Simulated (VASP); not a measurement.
# BaSO4 (I4_1/a) in VASP: relaxation of cell and atoms with PBEsol

Aim: the relaxation of cell and atoms of BaSO4 with PBEsol.

Program: VASP 6.6.1. These are calculated values, not measurements. Logs are shortened: lines on timing, memory, paths and dates and some standing lists are left out, and cuts for length are marked.

### Step 1. The cell of the first run

Symmetry: I4_1/a, No. 88, tetragonal system. The conventional cell has a = 5.789 Å, b = 5.789 Å, c = 12.558 Å, α = 90.00°, β = 90.00°, γ = 90.00°. Ba (site symmetry -4) has 8 O at 2.70 to 2.74 Å within 3.6 Å. S (site symmetry -4) has 4 O at 1.97 Å within 2.6 Å. O (site symmetry 1) has 1 S at 1.97 Å and 2 Ba at 2.70 to 2.74 Å within 2.8 Å.

### Step 2. Relaxation of cell and atoms, PBEsol

Contents of INCAR:

```
PREC = Accurate ; ENCUT = 600
EDIFF = 1E-7 ; ISMEAR = 0
SIGMA = 0.1 ; LREAL = F
LASPH = T ; NELM = 100
ALGO = Normal ; ISIF = 3
LWAVE = F ; LCHARG = F
GGA = PS ; IBRION = 2
NSW = 90 ; EDIFFG = -0.04
```

Contents of KPOINTS:

```
regular mesh
0
Gamma
  4 4 4
```

Contents of POSCAR:

```
BaSO4
1.0
   -2.8944140768      2.8944140768      6.2790053949
    2.8944140768     -2.8944140768      6.2790053949
    2.8944140768      2.8944140768     -6.2790053949
Ba S O
2 2 8
Direct
    0.2500000000      0.7500000000      0.5000000000
    0.5000000000      0.5000000000      0.0000000000
    0.7500000000      0.2500000000      0.5000000000
    0.0000000000      0.0000000000      0.0000000000
    0.5942000000      0.4863000000      0.4093000000
    0.2363000000      0.3270000000      0.3921000000
    0.0770000000      0.1849000000      0.5907000000
    0.9349000000      0.8442000000      0.6079000000
    0.1558000000      0.7637000000      0.0907000000
    0.5137000000      0.9230000000      0.1079000000
    0.6730000000      0.0651000000      0.9093000000
    0.8151000000      0.4058000000      0.8921000000
```

Potentials or basis: VASP PAW PBE potentials, release 64 (Ba_sv, S, O).

Launch:

```sh
$ cat potpaw_PBE.64/Ba_sv/POTCAR potpaw_PBE.64/S/POTCAR potpaw_PBE.64/O/POTCAR > POTCAR
$ mpirun -np 1 vasp_std > vasp.out
```

OUTCAR:

```text
PREC = Accurate
   ENCUT = 600
   EDIFF = 1E-7
   ISMEAR = 0
   LREAL = F
   LASPH = T
   NELM = 100
   ISIF = 3
   GGA = PS
   IBRION = 2
   NSW = 90
   EDIFFG = -0.04

 ion  position               nearest neighbor table
   1  0.250  0.750  0.500-  11 2.70   8 2.70   9 2.70   6 2.70   7 2.74   5 2.74  10 2.74  12 2.74
                             2 4.27   2 4.27   2 4.27   2 4.27
   2  0.500  0.500  0.000-   7 2.70   5 2.70  10 2.70  12 2.70  11 2.74   9 2.74   8 2.74   6 2.74
                             1 4.27   1 4.27   1 4.27   1 4.27
   3  0.750  0.250  0.500-   5 1.97   7 1.97  10 1.97  12 1.97
   4  0.000  0.000  0.000-   6 1.97   8 1.97   9 1.97  11 1.97
   5  0.594  0.486  0.409-   3 1.97   2 2.70   1 2.74
   6  0.236  0.327  0.392-   4 1.97   1 2.70   2 2.74
   7  0.077  0.185  0.591-   3 1.97   2 2.70   1 2.74
   8  0.935  0.844  0.608-   4 1.97   1 2.70   2 2.74
   9  0.156  0.764  0.091-   4 1.97   1 2.70   2 2.74
  10  0.514  0.923  0.108-   3 1.97   2 2.70   1 2.74
  11  0.673  0.065  0.909-   4 1.97   1 2.70   2 2.74
  12  0.815  0.406  0.892-   3 1.97   2 2.70   1 2.74

  LATTYP: Found a body centered tetragonal cell.
 ALAT       =     5.7888281536
 C/A-ratio  =     2.1693528391

  Lattice vectors:

 A1 = (  -2.8944140768,   2.8944140768,   6.2790053949)
 A2 = (   2.8944140768,  -2.8944140768,   6.2790053949)
 A3 = (   2.8944140768,   2.8944140768,  -6.2790053949)

Analysis of symmetry for initial positions (statically):
=====================================================================
 Subroutine PRICEL returns:
 Original cell was already a primitive cell.

 Routine SETGRP: Setting up the symmetry group for a
 body centered tetragonal supercell.

 Subroutine GETGRP returns: Found  8 space group operations
 (whereof  4 operations were pure point group operations)
 out of a pool of 16 trial point group operations.

The static configuration has the point symmetry S_4 .
 The point group associated with its full space group is C_4h.

Analysis of symmetry for dynamics (positions and initial velocities):
=====================================================================
 Subroutine PRICEL returns:
 Original cell was already a primitive cell.

 Routine SETGRP: Setting up the symmetry group for a
 body centered tetragonal supercell.

 Subroutine GETGRP returns: Found  8 space group operations
 (whereof  4 operations were pure point group operations)
 out of a pool of 16 trial point group operations.

The dynamic configuration has the point symmetry S_4 .
 The point group associated with its full space group is C_4h.
[... 92 lines left out ...]
   total plane-waves  NPLWV = 216000
   dimension x,y,z NGX =    60 NGY =   60 NGZ =   60
   dimension x,y,z NGXF=   120 NGYF=  120 NGZF=  120
   ions per type =               2   2   8
   NGX,Y,Z   is equivalent  to a cutoff of  13.31, 13.31, 13.31 a.u.
   NGXF,Y,Z  is equivalent  to a cutoff of  26.62, 26.62, 26.62 a.u.
 SYSTEM =  unknown system
   PREC   = accura    normal or accurate (medium, high low for compatibility)
   ISTART =      0    job   : 0-new  1-cont  2-samecut
   ICHARG =      2    charge: 1-file 2-atom 10-const
   ISPIN  =      1    spin polarized calculation?
   LNONCOLLINEAR =      F non collinear calculations
   LSORBIT =      F    spin-orbit coupling
   LASPH  =      T    aspherical Exc in radial PAW
   ENCUT  =  600.0 eV  44.10 Ry    6.64 a.u.  14.97 14.97 14.97*2*pi/ulx,y,z
   NELM   =    100;   NELMIN=  2; NELMDL= -5     # of ELM steps
   EDIFF  = 0.1E-06   stopping-criterion for ELM
   LREAL  =      F    real-space projection
   EDIFFG = -.4E-01   stopping-criterion for IOM
   NSW    =     90    number of steps for IOM
   IBRION =      2    ionic relax: 0-MD 1-quasi-New 2-CG
   NFREE  =      1    steps in history (QN), initial steepest desc. (CG)
   ISIF   =      3    stress and relaxation
   ISYM   =      2    0-nonsym 1-usesym 2-fastsym
   POTIM  = 0.5000    time-step for ionic-motion
   TEBEG  =    0.0;   TEEND  =   0.0 temperature during run
   PSTRESS=    0.0 pullay stress
   NELECT =      80.0000    total number of electrons
   NUPDOWN=      -1.0000    fix difference up-down
   EMIN   =  10.00;   EMAX   =-10.00  energy-range for DOS
   EFERMI =   0.00;   METHOD = LEGACY
   ISMEAR =     0;   SIGMA  =   0.10  broadening in eV -4-tet -1-fermi 0-gaus
   EFERMI_NEDOS =   21; number of points for ismear=-14 and -15
   IALGO  =     38    algorithm
   IMIX   =      4    mixing-type and parameters
     AMIX     =   0.40;   BMIX     =  1.00
     AMIX_MAG =   1.60;   BMIX_MAG =  1.00
  volume/ion in A,a.u.               =      17.53       118.33
  Fermi-wavevector in a.u.,A,eV,Ry     =   1.185989  2.241195 19.137555  1.406571
  Thomas-Fermi vector in A             =   2.322171
   LORBIT       =      0    0 simple, 1 ext, 2 COOP (PROOUT), +10 PAW based schemes
   GGA     = PS    functional components
   LHFCALC =     F    Hartree Fock is set to
   AEXX    =    0.0000 exact exchange contribution
   IVDW    =     0    specifies the selected vdW correction
   LEPSILON=     F    determine dielectric tensor
   LRPA    =     F    only Hartree local field effects (RPA)
 conjugate gradient relaxation of ions
 non-spin polarized calculation
 Gauss-broadening in eV      SIGMA  =   0.10
  energy-cutoff  :      600.00
  volume of cell :      210.41
 maximum number of plane-waves:      7042
   NGX = 29   NGY = 29   NGZ = 29

--------------------------------------- Ionic step        1  -------------------------------------------

 number of electron      80.0000006 magnetization

 Free energy of the ion-electron system (eV)
  ---------------------------------------------------
  ext. energy  EPLUGINS =         0.00000000
  ---------------------------------------------------
  free energy    TOTEN  =       -63.89203812 eV

  energy without entropy =      -63.89110566  energy(sigma->0) =      -63.89157189

 E-fermi :   0.0211     XC(G=0):  -9.3111

 val. band max:       -0.1708478971   @ k =   0.0000   0.0000   0.0000
 cond. band min:       0.1955790132   @ k =   0.5000   0.0000   0.0000
 fundamental gap:      0.3664269103
 Fermi energy:         0.0211443891
[... 843 lines left out ...]
  FREE ENERGIE OF THE ION-ELECTRON SYSTEM (eV)
  ---------------------------------------------------
  free  energy   TOTEN  =       -79.8020859059 eV

  energy  without entropy=      -79.8020859059  energy(sigma->0) =      -79.80208591

[... ionic steps 4 to 28 ...]

--------------------------------------- Ionic step       29  -------------------------------------------

 number of electron      79.9999992 magnetization

------------------------ aborting loop because EDIFF is reached ----------------------------------------
[... 808 lines left out ...]
--------------------------------------- Ionic step       31  -------------------------------------------

 number of electron      79.9999992 magnetization

 Free energy of the ion-electron system (eV)
  ---------------------------------------------------
  ext. energy  EPLUGINS =         0.00000000
  ---------------------------------------------------
  free energy    TOTEN  =       -82.22018569 eV

  energy without entropy =      -82.22018569  energy(sigma->0) =      -82.22018569

 E-fermi :   1.9955     XC(G=0): -10.0299

 val. band max:        1.4802615355   @ k =  -0.2500   0.2500   0.2500
 cond. band min:       7.4550693959   @ k =   0.0000   0.0000   0.0000
 fundamental gap:      5.9748078603
 Fermi energy:         1.9955120704
[... 751 lines left out ...]
  FREE ENERGIE OF THE ION-ELECTRON SYSTEM (eV)
  ---------------------------------------------------
  free  energy   TOTEN  =       -82.2201856865 eV

  energy  without entropy=      -82.2201856865  energy(sigma->0) =      -82.22018569

 reached required accuracy - stopping structural energy minimisation
```

OSZICAR:

```text
N       E                     dE             d eps       ncg     rms          rms(c)
DAV:   1     0.589788659833E+03    0.58979E+03   -0.43456E+04  1344   0.170E+03
DAV:   2    -0.266477596116E+02   -0.61644E+03   -0.59305E+03  1808   0.331E+02
DAV:   3    -0.760990963768E+02   -0.49451E+02   -0.48204E+02  1608   0.993E+01
[... 400 lines left out ...]
DAV:   5    -0.822201715501E+02    0.20196E-05   -0.13021E-04  1608   0.550E-02    0.498E-02
DAV:   6    -0.822201789260E+02   -0.73759E-05   -0.21055E-05  2016   0.208E-02    0.353E-02
DAV:   7    -0.822201844340E+02   -0.55080E-05   -0.23400E-06  1664   0.854E-03    0.789E-03
DAV:   8    -0.822201856579E+02   -0.12239E-05   -0.47890E-06  1568   0.943E-03    0.553E-03
DAV:   9    -0.822201856865E+02   -0.28625E-07   -0.36230E-07  1328   0.284E-03
  31 F= -.82220186E+02 E0= -.82220186E+02  d E =-.154423E-01
```

CONTCAR:

```text
BaSO4
   1.00000000000000
    -2.5698521549951159    2.5698522884304258    6.4897415104324461
     2.5698521549951159   -2.5698522884304258    6.4897415104324461
     2.5698522884304258    2.5698521549951159   -6.4897415104324461
  Ba              S               O
     2     2     8
Direct
     0.2500000000000000    0.7500000000000000    0.5000000000000000
     0.5000000000000000    0.5000000000000000    0.0000000000000000
     0.7500000000000000    0.2500000000000000    0.5000000000000000
     0.0000000000000000    0.0000000000000000    0.0000000000000000
     0.5787543162968305    0.3555449417662765    0.3055204707072077
     0.1055449417662765    0.3000244710590689    0.2767906254694462
     0.0500244710590689    0.2732338455896227    0.6944795292927924
     0.0232338455896227    0.8287543162968305    0.7232093745305537
     0.1712456837031696    0.8944550582337233    0.1944795292927924
     0.6444550582337233    0.9499755289409308    0.2232093745305538
     0.6999755289409308    0.9767661544103775    0.8055204707072074
     0.7267661544103774    0.4212456837031696    0.7767906254694463

  0.00000000E+00  0.00000000E+00  0.00000000E+00
  0.00000000E+00  0.00000000E+00  0.00000000E+00
  0.00000000E+00  0.00000000E+00  0.00000000E+00
  0.00000000E+00  0.00000000E+00  0.00000000E+00
  0.00000000E+00  0.00000000E+00  0.00000000E+00
  0.00000000E+00  0.00000000E+00  0.00000000E+00
  0.00000000E+00  0.00000000E+00  0.00000000E+00
  0.00000000E+00  0.00000000E+00  0.00000000E+00
  0.00000000E+00  0.00000000E+00  0.00000000E+00
  0.00000000E+00  0.00000000E+00  0.00000000E+00
  0.00000000E+00  0.00000000E+00  0.00000000E+00
  0.00000000E+00  0.00000000E+00  0.00000000E+00
```

It took 55 min on 1 thread of Intel Xeon 6975P-C (Granite Rapids), shared host; peak memory 0.68 GiB.

Results:

```yaml
Free_energy: -82.2202 eV
Relaxed_volume: 14.29 Å³/atom
Relaxed_cell: a = 7.438 Å, b = 7.438 Å, c = 7.438 Å, α = 139.58°, β = 139.58°, γ = 58.50°
Space_group_after_relaxing_to_0.1_Å: I4_1/a (No. 88)
Energy_gained_by_relaxing: 1527.3 meV/atom
Ionic_steps: 31
Pressure_after_relaxing: -0.1 GPa
Largest_force_after_relaxing: 0.036 eV/Å
Band_gap_on_the_k_mesh: 5.97 eV (least direct gap 5.99 eV)
```

Forces on the atoms (eV/Å):
```
Ba   0.000  0.000  0.000
Ba   0.000  0.000  0.000
S    0.000  0.000  0.000
S    0.000  0.000  0.000
O   -0.029  0.013 -0.016
O   -0.013 -0.029 -0.016
O    0.029 -0.013 -0.016
O    0.013  0.029 -0.016
O    0.029 -0.013  0.016
O    0.013  0.029  0.016
O   -0.029  0.013  0.016
O   -0.013 -0.029  0.016
```

The path:
```
step  energy change (eV)  largest force (eV/Å)  pressure (GPa)  volume (Å³)
   1              0.0000                5.3018          -21.16       210.41
   2            -15.9088                2.5564           10.87       147.40
   3            -15.9100                1.9011           15.20       145.27
   4            -15.5146                6.1744           26.09       159.18
   5            -16.7479                1.5217           18.04       151.61
   6            -17.6115                1.0418           -4.89       177.83
   7            -17.6930                0.5845           -0.63       171.04
   8            -17.7545                0.3744           -0.11       173.05
   9            -17.7703                0.5561            0.41       174.70
  10            -17.8180                0.3990           -0.84       176.60
  11            -17.8618                0.3161           -3.44       180.84
  12            -17.8947                0.2593           -3.17       180.84
  13            -17.9750                0.2278           -2.41       180.82
  14            -18.0686                0.5213           -1.14       180.71
  15            -18.0746                0.9174            0.44       180.16
  16            -18.0906                0.8461            0.07       180.43
  17            -18.1390                0.3662           -1.63       180.48
  18            -18.1416                0.3167           -2.10       180.49
  19            -18.1707                0.2936           -1.59       178.93
  20            -18.2193                0.2287            0.03       174.32
  21            -18.2218                0.2088            0.57       172.90
  22            -18.2409                0.1998           -0.05       172.71
  23            -18.2564                0.4961           -1.26       172.31
  24            -18.2650                0.4616           -1.11       172.04
  25            -18.2864                0.3614           -0.63       171.24
  26            -18.3103                0.1833            0.39       169.64
  27            -18.3127                0.1290            0.85       168.94
  28            -18.3168                0.1144            0.72       169.29
  29            -18.3252                0.0720            0.32       170.34
  30            -18.3257                0.0368           -0.43       172.45
  31            -18.3281                0.0355           -0.07       171.44
```

Final structure:
```cif
data_structure
_symmetry_space_group_name_H-M 'P 1'
_symmetry_Int_Tables_number 1
_cell_length_a 7.4381
_cell_length_b 7.4381
_cell_length_c 7.4381
_cell_angle_alpha 139.575
_cell_angle_beta 139.575
_cell_angle_gamma 58.499
_cell_volume 171.44
loop_
_atom_site_label
_atom_site_type_symbol
_atom_site_fract_x
_atom_site_fract_y
_atom_site_fract_z
_atom_site_occupancy
Ba1 Ba 0.25000 0.75000 0.50000 1
Ba2 Ba 0.50000 0.50000 0.00000 1
S1 S 0.75000 0.25000 0.50000 1
S2 S 0.00000 0.00000 0.00000 1
O1 O 0.57875 0.35554 0.30552 1
O2 O 0.10554 0.30002 0.27679 1
O3 O 0.05002 0.27323 0.69448 1
O4 O 0.02323 0.82875 0.72321 1
O5 O 0.17125 0.89446 0.19448 1
O6 O 0.64446 0.94998 0.22321 1
O7 O 0.69998 0.97677 0.80552 1
O8 O 0.72677 0.42125 0.77679 1
```

Caveat: the volume moved by over 15 % at a fixed basis, so the end points are rough; the PAW data sets were made with another functional, which shifts forces and pressure a little; spin-orbit coupling is left out, which moves the levels of the heavy elements. A k mesh can miss the band edges.
